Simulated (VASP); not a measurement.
Calculation: PBE GGA, VASP's PBE PAW potentials (set 64) (plane waves; VASP 6.6.1).

VASP ran on this input.

INCAR:
```
SYSTEM = PtSe2
PREC = Accurate
ENCUT = 400
EDIFF = 1E-7
NELM = 100
ALGO = Normal
LREAL = .FALSE.
LASPH = .TRUE.
ISMEAR = 0
SIGMA = 0.01
GGA = PE
LMAXMIX = 6
LWAVE = .FALSE.
LCHARG = .FALSE.
LOPTICS = .TRUE.
NBANDS = 45
NEDOS = 1001
CSHIFT = 0.1
```

**POSCAR**
```
PtSe2
12.121740
  0.1550813086  -0.2686087264   0.0000000000
  0.1550813086   0.2686087264   0.0000000000
  0.0000000000   0.0000000000   0.5000000158
Pt Se
1 2
Cartesian
  0.0000000000   0.0000000000   0.5000000158
  0.1550813086   0.0895364212   0.1074291428
  0.1550813086  -0.0895364212   0.3925708729
```

KPOINTS:
```
Automatic mesh
0
Gamma
15 15 9
0 0 0
```

POTCAR, in this order: Pt Se (PBE.64 set). Program: vasp_std.

The resulting files:

**OUTCAR**
```
 ion  position               nearest neighbor table
   1  0.000  0.000  0.000-   2 2.53   3 2.53   3 2.53   2 2.53   3 2.53   2 2.53
   2  0.333  0.667  0.215-   1 2.53   1 2.53   1 2.53
   3  0.667  0.333  0.785-   1 2.53   1 2.53   1 2.53
  LATTYP: Found a hexagonal cell.
 ALAT       =     3.7597108192
 C/A-ratio  =     1.6120575445
 Subroutine PRICEL returns:
 Original cell was already a primitive cell.
 Subroutine GETGRP returns: Found 12 space group operations
The static configuration has the point symmetry D_3d.
The dynamic configuration has the point symmetry D_3d.
 Subroutine INISYM returns: Found 12 space group operations
 Subroutine IBZKPT returns following result:
 Found    211 irreducible k-points:

 Following reciprocal coordinates:
            Coordinates               Weight
  0.000000  0.000000  0.000000      1.000000
  0.066667  0.000000  0.000000      6.000000
  0.133333  0.000000  0.000000      6.000000
  0.200000  0.000000  0.000000      6.000000
  0.266667  0.000000  0.000000      6.000000
  0.333333  0.000000  0.000000      6.000000
  0.400000  0.000000  0.000000      6.000000
  0.466667  0.000000  0.000000      6.000000
  0.066667  0.066667  0.000000      6.000000
  0.133333  0.066667  0.000000     12.000000
  0.200000  0.066667  0.000000     12.000000
  0.266667  0.066667  0.000000     12.000000
  0.333333  0.066667  0.000000     12.000000
  0.400000  0.066667  0.000000     12.000000
  0.466667  0.066667  0.000000      6.000000
  0.133333  0.133333  0.000000      6.000000
  0.200000  0.133333  0.000000     12.000000
  0.266667  0.133333  0.000000     12.000000
  0.333333  0.133333  0.000000     12.000000
  0.400000  0.133333  0.000000     12.000000
  0.200000  0.200000  0.000000      6.000000
  0.266667  0.200000  0.000000     12.000000
...
```

**OSZICAR**
```
       N       E                     dE             d eps       ncg     rms          rms(c)
DAV:   1     0.980238142720E+02    0.98024E+02   -0.69128E+03 19118   0.337E+02
DAV:   2    -0.108437076893E+02   -0.10887E+03   -0.10045E+03 23130   0.104E+02
DAV:   3    -0.151145986282E+02   -0.42709E+01   -0.42273E+01 23036   0.197E+01
DAV:   4    -0.151435208828E+02   -0.28922E-01   -0.28915E-01 22919   0.165E+00
DAV:   5    -0.151439733411E+02   -0.45246E-03   -0.45244E-03 22834   0.209E-01    0.121E+01
DAV:   6    -0.145456046552E+02    0.59837E+00   -0.18314E+00 21062   0.773E+00    0.696E+00
DAV:   7    -0.143241925217E+02    0.22141E+00   -0.39384E-01 20313   0.327E+00    0.362E+00
DAV:   8    -0.142998192545E+02    0.24373E-01   -0.30976E-02 22674   0.737E-01    0.606E-01
DAV:   9    -0.142995133872E+02    0.30587E-03   -0.19466E-03 22997   0.181E-01    0.176E-01
DAV:  10    -0.142997351935E+02   -0.22181E-03   -0.42959E-04 21287   0.669E-02    0.351E-02
DAV:  11    -0.142997414313E+02   -0.62378E-05   -0.17679E-05 23129   0.162E-02    0.181E-02
DAV:  12    -0.142997529530E+02   -0.11522E-04   -0.76493E-06 21188   0.884E-03    0.319E-03
DAV:  13    -0.142997539137E+02   -0.96075E-06   -0.63381E-07 23041   0.256E-03    0.141E-03
DAV:  14    -0.142997542392E+02   -0.32550E-06   -0.33499E-07 21132   0.163E-03    0.550E-04
DAV:  15    -0.142997542630E+02   -0.23775E-07   -0.80539E-09 20517   0.325E-04
   1 F= -.14299754E+02 E0= -.14299754E+02  d E =-.216532E-20
 imaginary and real dielectric function
```

### OUTCAR
```
------------------------ aborting loop because EDIFF is reached ----------------------------------------
  FORCE on cell =-STRESS in cart. coord.  units (eV):
  Direction    XX          YY          ZZ          XY          YZ          ZX
  --------------------------------------------------------------------------------------
  Total       -0.0720577     -0.0720578      0.0373489      0.0000000     -0.0000000     -0.0000000
  in kB       -1.5560257     -1.5560259      0.8065175      0.0000000     -0.0000000     -0.0000000
  external PRESSURE =      -0.7685114 kB  Pullay stress =       0.0000000 kB
  volume of cell :       74.19
      direct lattice vectors                 reciprocal lattice vectors
     1.879855302 -3.256005143  0.000000000     0.265977918 -0.153562411  0.000000000
     1.879855302  3.256005143  0.000000000     0.265977918  0.153562411  0.000000000
     0.000000000  0.000000000  6.060870191     0.000000000  0.000000000  0.164992809
 POSITION                                       TOTAL-FORCE (eV/Angst)
 -----------------------------------------------------------------------------------
      0.00000      0.00000      0.00000         0.000000     -0.000000      0.000000
      1.87986      1.08534      1.30223         0.000000     -0.000000     -0.005633
      1.87986     -1.08534      4.75864        -0.000000      0.000000      0.005633
 -----------------------------------------------------------------------------------
    total drift:                               -0.000000     -0.000000      0.000000
  FREE ENERGIE OF THE ION-ELECTRON SYSTEM (eV)
  ---------------------------------------------------
  free  energy   TOTEN  =       -14.2997542630 eV

  energy  without entropy=      -14.2997542630  energy(sigma->0) =      -14.29975426

 plasma frequency squared (from intraband transitions) (eV^2)
  --------------------------------------------------------------------------------------
       0.000      -0.000      -0.000
      -0.000       0.000       0.000
       0.000      -0.000       0.000

 plasma frequency squared (from interband transitions, int dw w eps(2)(w)) (eV^2)
  --------------------------------------------------------------------------------------
     387.651       0.000      -0.000       0.000       0.000      -0.000
      -0.000      -0.000     387.651       0.000      -0.000       0.000
       0.000       0.000      -0.000      -0.000     386.646       0.000
```
(Selected blocks of OUTCAR.)

The dielectric response may not be converged in the k-mesh; for small gaps it tends to come out too large. Without a dispersion term in the relaxation, distances and binding between the weakly bound layers, chains or molecules are unreliable, and so is what depends on them.

The compound is PtSe2 in the 1T layered structure. It was relaxed first, which changed the volume by +21 %.
